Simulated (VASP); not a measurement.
These are PBE GGA with D3 dispersion (zero damping), VASP's PBE PAW potentials (set 64) (plane waves; VASP) values and carry that method's errors.

VASP input:

File POSCAR:
```
PbSe
1
    0.0000000000     3.1455703357     3.1455703357
    3.1455703357     0.0000000000     3.1455703357
    3.1455703357     3.1455703357     0.0000000000
Pb Se
1 1
Direct
  0.0000000000   0.0000000000   0.0000000000
  0.5000000000   0.5000000000   0.5000000000
```

### INCAR
```
ISMEAR=0   ! Gaussian
LMAXMIX=4
ISIF=2   ! forces and stress, cell fixed
GGA=PE   ! PBE
LCHARG=F
LREAL=F
PREC=Accurate
SYSTEM=PbSe
LWAVE=F
SIGMA=0.05   ! width (eV)
EDIFF=1E-7
ENCUT=520   ! plane-wave cut-off (eV)
LASPH=T   ! aspherical one-centre terms
NELM=100   ! most electronic steps
ALGO=Normal   ! blocked Davidson
IVDW=11   ! D3, zero damping
```

### KPOINTS
```
Automatic mesh
0
Gamma
7 7 7
0 0 0
```

POTCAR, in this order: Pb_d Se (PBE.64 set). Program: vasp_std.

The run wrote:

OSZICAR:
```
       N       E                     dE             d eps       ncg     rms          rms(c)
DAV:   1     0.155582477459E+03    0.15558E+03   -0.96177E+03   560   0.141E+03
DAV:   2     0.420554552554E+01   -0.15138E+03   -0.14823E+03   596   0.344E+02
DAV:   3    -0.822393394570E+01   -0.12429E+02   -0.12364E+02   728   0.103E+02
DAV:   4    -0.852824690078E+01   -0.30431E+00   -0.30410E+00   630   0.206E+01
DAV:   5    -0.853887804920E+01   -0.10631E-01   -0.10631E-01   774   0.357E+00    0.269E+00
DAV:   6    -0.818911442022E+01    0.34976E+00   -0.97847E-01   754   0.719E+00    0.142E+00
DAV:   7    -0.818595019865E+01    0.31642E-02   -0.13999E-01   636   0.201E+00    0.833E-01
DAV:   8    -0.818983728842E+01   -0.38871E-02   -0.16559E-02   602   0.160E+00    0.196E-01
DAV:   9    -0.818918336026E+01    0.65393E-03   -0.32742E-03   820   0.587E-01    0.734E-02
DAV:  10    -0.818929813373E+01   -0.11477E-03   -0.28697E-04   602   0.135E-01    0.221E-02
DAV:  11    -0.818930739450E+01   -0.92608E-05   -0.61165E-05   640   0.888E-02    0.449E-03
DAV:  12    -0.818930786415E+01   -0.46965E-06   -0.35450E-06   728   0.166E-02    0.157E-03
DAV:  13    -0.818930794479E+01   -0.80635E-07   -0.42307E-07   590   0.448E-03
   1 F= -.86380788E+01 E0= -.86380788E+01  d E =-.156392E-11
```

File OUTCAR:
```
------------------------ aborting loop because EDIFF is reached ----------------------------------------
 Edisp (eV)   -0.44877
  FORCE on cell =-STRESS in cart. coord.  units (eV):
  Direction    XX          YY          ZZ          XY          YZ          ZX
  --------------------------------------------------------------------------------------
  Total      -0.83361    -0.83361    -0.83361     0.00000     0.00000     0.00000
  in kB     -21.45584   -21.45584   -21.45584     0.00000     0.00000     0.00000
  external pressure =      -21.46 kB  Pullay stress =        0.00 kB
  volume of cell :       62.25
      direct lattice vectors                 reciprocal lattice vectors
     0.000000000  3.145570336  3.145570336    -0.158953686  0.158953686  0.158953686
     3.145570336  0.000000000  3.145570336     0.158953686 -0.158953686  0.158953686
     3.145570336  3.145570336  0.000000000     0.158953686  0.158953686 -0.158953686
  FREE ENERGIE OF THE ION-ELECTRON SYSTEM (eV)
  ---------------------------------------------------
  free  energy   TOTEN  =        -8.6380788296 eV

  energy  without entropy=       -8.6380788296  energy(sigma->0) =       -8.63807883
```
(Selected blocks of OUTCAR.)

**OUTCAR**
```
 val. band max:        3.8672233366   @ k =   0.4286   0.0000   0.0000

 cond. band min:       4.8218792708   @ k =   0.4286   0.0000   0.0000


 Fermi energy:         4.0900317640

 k-point     1 :       0.0000    0.0000    0.0000
  band No.  band energies     occupation
      1     -12.6315      2.00000
      2     -12.6315      2.00000
      3     -12.6315      2.00000
      4     -12.6239      2.00000
      5     -12.6239      2.00000
      6      -8.8426      2.00000
      7      -2.3351      2.00000
      8       2.5734      2.00000
      9       2.5734      2.00000
     10       2.5734      2.00000
     11       8.6185      0.00000
     12       8.6185      0.00000
     13       8.6185      0.00000
     14      10.7791      0.00000

 k-point     2 :       0.1429    0.0000    0.0000
  band No.  band energies     occupation
      1     -12.6308      2.00000
      2     -12.6302      2.00000
      3     -12.6302      2.00000
      4     -12.6239      2.00000
      5     -12.6239      2.00000
      6      -8.7112      2.00000
      7      -2.7086      2.00000
      8       2.6201      2.00000
      9       2.6201      2.00000
     10       2.8198      2.00000
     11       7.4585      0.00000
     12       7.9059      0.00000
     13       7.9059      0.00000
     14      10.5697      0.00000

 k-point     3 :       0.2857    0.0000    0.0000
  band No.  band energies     occupation
      1     -12.6356      2.00000
      2     -12.6356      2.00000
      3     -12.6294      2.00000
      4     -12.6153      2.00000
      5     -12.6153      2.00000
      6      -8.3689      2.00000
      7      -3.5140      2.00000
      8       2.7532      2.00000
      9       2.7532      2.00000
     10       3.3249      2.00000
     11       5.9230      0.00000
     12       6.7844      0.00000
     13       6.7844      0.00000
     14      10.9187      0.00000

 k-point     4 :       0.4286    0.0000    0.0000
  band No.  band energies     occupation
...
```

Spin-orbit coupling is left out, though it shifts the bands of the heavy elements here. The band edges printed are the mesh's own: the 7 7 7 Gamma mesh misses the L point (0.5 0 0), where PbSe has its direct gap, so the gap read off here is too wide.

The compound is PbSe in the rock salt structure. This cell is one point of a volume scan, at 1.06 of the reference volume.
